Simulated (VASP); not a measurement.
# CuPt6 (Im-3m) in VASP: single point with PBE

Aim: the single point of CuPt6 with PBE.

All numbers are computed with VASP 6.6.1; they aren't measurements. Logs are shortened: lines on timing, memory, paths and dates and some standing lists are left out, and cuts for length are marked.

### 1 The cell of the first run

The structure is cubic, space group Im-3m (No. 229). The conventional cell has a = 6.935 Å, b = 6.935 Å, c = 6.935 Å, α = 90.00°, β = 90.00°, γ = 90.00°. Around Cu (site symmetry m-3m) lie 6 Pt at 2.26 Å. Pt (site symmetry 4mm) has 1 Cu at 2.26 Å and 1 Pt at 2.42 Å as nearest neighbours.

The cell was built by a generator and needn't be a form met in nature.

### 2 Single point, PBE (species swapped into the RuF6 type (Im-3m, No. 229))

File INCAR:

```
PREC = Accurate
ENCUT = 520
EDIFF = 1E-6
ISMEAR = 0
SIGMA = 0.1
LREAL = False
LASPH = True
NELM = 100
ALGO = Fast
ISIF = 2
LWAVE = False
LCHARG = False
GGA = PE
NBANDS = 44
```

File KPOINTS:

```
regular mesh
0
Gamma
  8 8 8
```

File POSCAR:

```
CuPt6
1.0
   -3.4676556543      3.4676556543      3.4676556543
    3.4676556543     -3.4676556543      3.4676556543
    3.4676556543      3.4676556543     -3.4676556543
Cu Pt
1 6
Direct
    0.0000000000      0.0000000000      0.0000000000
    0.0000000000      0.3255790218      0.3255790218
    0.0000000000      0.6744209782      0.6744209782
    0.3255790218      0.0000000000      0.3255790218
    0.6744209782      0.0000000000      0.6744209782
    0.3255790218      0.3255790218      0.0000000000
    0.6744209782      0.6744209782      0.0000000000
```

Potentials or basis: VASP PAW PBE potentials, release 64 (Cu, Pt).

Started as:

```
cat potpaw_PBE.64/Cu/POTCAR potpaw_PBE.64/Pt/POTCAR > POTCAR
mpirun -np 1 vasp_std > vasp.out
```

OUTCAR:

```text
PREC = Accurate
   ENCUT = 520
   EDIFF = 1E-6
   ISMEAR = 0
   LREAL = False
   LASPH = True
   NELM = 100
   ISIF = 2
   GGA = PE

 ion  position               nearest neighbor table
   1  0.000  0.000  0.000-   2 2.26   3 2.26   4 2.26   5 2.26   6 2.26   7 2.26
   2  0.000  0.326  0.326-   1 2.26   3 2.42   4 3.19   6 3.19   5 3.19   7 3.19
   3  0.000  0.674  0.674-   1 2.26   2 2.42   6 3.19   4 3.19   5 3.19   7 3.19
   4  0.326  0.000  0.326-   1 2.26   5 2.42   2 3.19   6 3.19   3 3.19   7 3.19
   5  0.674  0.000  0.674-   1 2.26   4 2.42   6 3.19   3 3.19   2 3.19   7 3.19
   6  0.326  0.326  0.000-   1 2.26   7 2.42   4 3.19   2 3.19   3 3.19   5 3.19
   7  0.674  0.674  0.000-   1 2.26   6 2.42   4 3.19   3 3.19   5 3.19   2 3.19

  LATTYP: Found a body centered cubic cell.
 ALAT       =     6.9353113086

  Lattice vectors:

 A1 = (  -3.4676556543,   3.4676556543,   3.4676556543)
 A2 = (   3.4676556543,  -3.4676556543,   3.4676556543)
 A3 = (   3.4676556543,   3.4676556543,  -3.4676556543)

Analysis of symmetry for initial positions (statically):
=====================================================================
 Subroutine PRICEL returns:
 Original cell was already a primitive cell.

 Routine SETGRP: Setting up the symmetry group for a
 body centered cubic supercell.

 Subroutine GETGRP returns: Found 48 space group operations
 (whereof 48 operations were pure point group operations)
 out of a pool of 48 trial point group operations.

The static configuration has the point symmetry O_h .

Analysis of symmetry for dynamics (positions and initial velocities):
=====================================================================
 Subroutine PRICEL returns:
 Original cell was already a primitive cell.

 Routine SETGRP: Setting up the symmetry group for a
 body centered cubic supercell.

 Subroutine GETGRP returns: Found 48 space group operations
 (whereof 48 operations were pure point group operations)
 out of a pool of 48 trial point group operations.

The dynamic configuration has the point symmetry O_h .

 Subroutine INISYM returns: Found 48 space group operations
 (whereof 48 operations are pure point group operations),
 and found     1 'primitive' translations

----------------------------------------------------------------------------------------

                                     Primitive cell

  volume of cell :     166.7892

  direct lattice vectors                    reciprocal lattice vectors
    -3.467655654  3.467655654  3.467655654     0.000000000  0.144189634  0.144189634
     3.467655654 -3.467655654  3.467655654     0.144189634  0.000000000  0.144189634
     3.467655654  3.467655654 -3.467655654     0.144189634  0.144189634  0.000000000

  length of vectors
     6.006155776  6.006155776  6.006155776     0.203914936  0.203914936  0.203914936

  position of ions in fractional coordinates (direct lattice)
     0.000000000  0.000000000  0.000000000
     0.000000000  0.325579022  0.325579022
     0.000000000  0.674420978  0.674420978
     0.325579022  0.000000000  0.325579022
     0.674420978  0.000000000  0.674420978
     0.325579022  0.325579022  0.000000000
     0.674420978  0.674420978  0.000000000

  ion indices of the primitive-cell ions
   primitive index   ion index
                 1           1
                 2           2
                 3           3
                 4           4
                 5           5
                 6           6
                 7           7

----------------------------------------------------------------------------------------

 KPOINTS: regular mesh

Automatic generation of k-mesh.
 Grid dimensions read from file:
 generate k-points for:    8    8    8

 Generating k-lattice:

  Cartesian coordinates                     Fractional coordinates (reciprocal lattice)
     0.000000000  0.018023704  0.018023704     0.125000000  0.000000000  0.000000000
     0.018023704  0.000000000  0.018023704     0.000000000  0.125000000  0.000000000
     0.018023704  0.018023704  0.000000000     0.000000000  0.000000000  0.125000000

  Length of vectors
     0.025489367  0.025489367  0.025489367

  Shift w.r.t. Gamma in fractional coordinates (k-lattice)
     0.000000000  0.000000000  0.000000000

 Subroutine IBZKPT returns following result:
 ===========================================

 Found     29 irreducible k-points:

 Following reciprocal coordinates:
            Coordinates               Weight
  0.000000  0.000000  0.000000      1.000000
  0.125000  0.000000  0.000000     12.000000
  0.250000  0.000000  0.000000     12.000000
  0.375000  0.000000  0.000000     12.000000
  0.500000  0.000000  0.000000      6.000000
  0.125000  0.125000  0.000000     24.000000
[... 16 lines left out ...]
 -0.250000  0.250000  0.250000      6.000000
 -0.375000  0.375000  0.250000     24.000000
 [... further k-points ...]
   k-points           NKPTS =     29   k-points in BZ     NKDIM =     29   number of bands    NBANDS=     44
   number of dos      NEDOS =    301   number of ions     NIONS =      7
   total plane-waves  NPLWV = 110592
   dimension x,y,z NGX =    48 NGY =   48 NGZ =   48
   dimension x,y,z NGXF=    96 NGYF=   96 NGZF=   96
   ions per type =               1   6
   NGX,Y,Z   is equivalent  to a cutoff of  13.29, 13.29, 13.29 a.u.
   NGXF,Y,Z  is equivalent  to a cutoff of  26.57, 26.57, 26.57 a.u.
 SYSTEM =  unknown system
   PREC   = accura    normal or accurate (medium, high low for compatibility)
   ISTART =      0    job   : 0-new  1-cont  2-samecut
   ICHARG =      2    charge: 1-file 2-atom 10-const
   ISPIN  =      1    spin polarized calculation?
   LNONCOLLINEAR =      F non collinear calculations
   LSORBIT =      F    spin-orbit coupling
   LASPH  =      T    aspherical Exc in radial PAW
   ENCUT  =  520.0 eV  38.22 Ry    6.18 a.u.  11.17 11.17 11.17*2*pi/ulx,y,z
   NELM   =    100;   NELMIN=  2; NELMDL= -5     # of ELM steps
   EDIFF  = 0.1E-05   stopping-criterion for ELM
   LREAL  =      F    real-space projection
   EDIFFG = 0.1E-04   stopping-criterion for IOM
   NSW    =      0    number of steps for IOM
   IBRION =     -1    ionic relax: 0-MD 1-quasi-New 2-CG
   NFREE  =      0    steps in history (QN), initial steepest desc. (CG)
   ISIF   =      2    stress and relaxation
   ISYM   =      2    0-nonsym 1-usesym 2-fastsym
   POTIM  = 0.5000    time-step for ionic-motion
   TEBEG  =    0.0;   TEEND  =   0.0 temperature during run
   PSTRESS=    0.0 pullay stress
   NELECT =      71.0000    total number of electrons
   NUPDOWN=      -1.0000    fix difference up-down
   EMIN   =  10.00;   EMAX   =-10.00  energy-range for DOS
   EFERMI =   0.00;   METHOD = LEGACY
   ISMEAR =     0;   SIGMA  =   0.10  broadening in eV -4-tet -1-fermi 0-gaus
   EFERMI_NEDOS =   21; number of points for ismear=-14 and -15
   IALGO  =     68    algorithm
   IMIX   =      4    mixing-type and parameters
     AMIX     =   0.40;   BMIX     =  1.00
     AMIX_MAG =   1.60;   BMIX_MAG =  1.00
  volume/ion in A,a.u.               =      23.83       160.79
  Fermi-wavevector in a.u.,A,eV,Ry     =   1.231511  2.327218 20.634861  1.516620
  Thomas-Fermi vector in A             =   2.366318
   LORBIT       =      0    0 simple, 1 ext, 2 COOP (PROOUT), +10 PAW based schemes
   GGA     = PE    functional components
   LHFCALC =     F    Hartree Fock is set to
   AEXX    =    0.0000 exact exchange contribution
   IVDW    =     0    specifies the selected vdW correction
   LEPSILON=     F    determine dielectric tensor
   LRPA    =     F    only Hartree local field effects (RPA)
 non-spin polarized calculation
 RMM-DIIS sequential band-by-band and
 Gauss-broadening in eV      SIGMA  =   0.10
  energy-cutoff  :      520.00
  volume of cell :      166.79
 maximum number of plane-waves:      4537
 NGX is ok and might be reduce to    48
   NGX = 23   NGY = 23   NGZ = 23

 number of electron      71.0000003 magnetization

 Free energy of the ion-electron system (eV)
  ---------------------------------------------------
  ext. energy  EPLUGINS =         0.00000000
  ---------------------------------------------------
  free energy    TOTEN  =       -27.46310034 eV

  energy without entropy =      -27.39763312  energy(sigma->0) =      -27.43036673

 E-fermi :   3.9464     XC(G=0): -10.3201

 val. band max:        3.9442180159   @ k =  -0.2500   0.2500   0.1250
 cond. band min:       3.9468539716   @ k =  -0.3750  -0.3750   0.1250
 fundamental gap:      0.0026359556
 Fermi energy:         3.9463978679

 k-point     1 :       0.0000    0.0000    0.0000
  band No.  band energies     occupation
      1      -3.4410      2.00000
      2      -1.6549      2.00000
      3      -1.6549      2.00000
      4      -0.3388      2.00000
      5      -0.3388      2.00000
      6      -0.3388      2.00000
[... 36 lines left out ...]
     43       8.6119      0.00000
     44       8.6120      0.00000

 k-point     2 :       0.1250    0.0000    0.0000
  band No.  band energies     occupation
      1      -3.3428      2.00000
      2      -1.6407      2.00000
      3      -1.6045      2.00000
      4      -0.4450      2.00000
      5      -0.3918      2.00000
      6      -0.3909      2.00000
[... 36 lines left out ...]
     43       8.0232      0.00000
     44       8.2806      0.00000

 k-point     3 :       0.2500    0.0000    0.0000
  band No.  band energies     occupation
      1      -3.0716      2.00000
      2      -1.5892      2.00000
      3      -1.4567      2.00000
      4      -0.6278      2.00000
      5      -0.4990      2.00000
      6      -0.4755      2.00000
[... 36 lines left out ...]
     43       7.3311      0.00000
     44       8.4368      0.00000

 k-point     4 :       0.3750    0.0000    0.0000
  band No.  band energies     occupation
      1      -2.7296      2.00000
      2      -1.4512      2.00000
      3      -1.2366      2.00000
      4      -0.7636      2.00000
      5      -0.5874      2.00000
      6      -0.5342      2.00000
[... 882 lines left out ...]
     43       9.4135      0.00000
     44       9.4135      0.00000

 k-point    23 :      -0.2500    0.2500    0.2500
  band No.  band energies     occupation
      1      -2.9642      2.00000
      2      -1.6895      2.00000
      3      -1.2131      2.00000
      4      -0.5939      2.00000
      5      -0.5939      2.00000
      6      -0.5569      2.00000
[... 36 lines left out ...]
     43       8.1816      0.00000
     44       8.1816      0.00000

 k-point    24 :      -0.3750    0.3750    0.2500
  band No.  band energies     occupation
      1      -2.8714      2.00000
      2      -1.6790      2.00000
      3      -1.3900      2.00000
      4      -0.6057      2.00000
      5      -0.5623      2.00000
      6      -0.3535      2.00000
[... 36 lines left out ...]
     43       8.4064      0.00000
     44       9.0035      0.00000

 [... further k-points ...]

------------------------ aborting loop because EDIFF is reached ----------------------------------------

  FORCE on cell =-STRESS in cart. coord.  units (eV):
  Direction    XX          YY          ZZ          XY          YZ          ZX
  --------------------------------------------------------------------------------------
  -------------------------------------------------------------------------------------
  Total       -0.2195487     -0.2195487     -0.2195487      0.0000000     -0.0000000      0.0000000
  in kB       -2.1089854     -2.1089854     -2.1089854      0.0000000     -0.0000000      0.0000000
  external PRESSURE =      -2.1089854 kB  Pullay stress =       0.0000000 kB

 VOLUME and BASIS-vectors are now :
 -----------------------------------------------------------------------------
  energy-cutoff  :      520.00
  volume of cell :      166.79
      direct lattice vectors                 reciprocal lattice vectors
    -3.467655654  3.467655654  3.467655654     0.000000000  0.144189634  0.144189634
     3.467655654 -3.467655654  3.467655654     0.144189634  0.000000000  0.144189634
     3.467655654  3.467655654 -3.467655654     0.144189634  0.144189634  0.000000000

 POSITION                                       TOTAL-FORCE (eV/Angst)
 -----------------------------------------------------------------------------------
      0.00000      0.00000      0.00000         0.000000      0.000000      0.000000
      2.25799      0.00000      0.00000         0.026690      0.000000      0.000000
      4.67732      0.00000      0.00000        -0.026690      0.000000      0.000000
      0.00000      2.25799      0.00000         0.000000      0.026690      0.000000
      0.00000      4.67732      0.00000         0.000000     -0.026690      0.000000
      0.00000      0.00000      2.25799        -0.000000     -0.000000      0.026690
      0.00000      0.00000      4.67732         0.000000      0.000000     -0.026690
 -----------------------------------------------------------------------------------
    total drift:                                0.000000      0.000000     -0.000000

  FREE ENERGIE OF THE ION-ELECTRON SYSTEM (eV)
  ---------------------------------------------------
  free  energy   TOTEN  =       -27.4631003429 eV

  energy  without entropy=      -27.3976331199  energy(sigma->0) =      -27.43036673
```

Run time: 7.8 min. Hardware: 1 thread of Intel Xeon Platinum 8488C (Sapphire Rapids), shared host; peak memory 0.42 GiB.

What came out:

- Free energy: -27.4631 eV
- Pressure: -0.2 GPa
- Largest force: 0.027 eV/Å
- Band gap on the k mesh: none (metal or under the smearing width)

Forces in eV/Å, atoms in the order of the input:
```
Cu   0.000  0.000  0.000
Pt   0.027  0.000  0.000
Pt  -0.027  0.000  0.000
Pt   0.000  0.027  0.000
Pt   0.000 -0.027  0.000
Pt   0.000  0.000  0.027
Pt   0.000  0.000 -0.027
```

Spin-orbit coupling is left out, which matters for the levels of Pt.
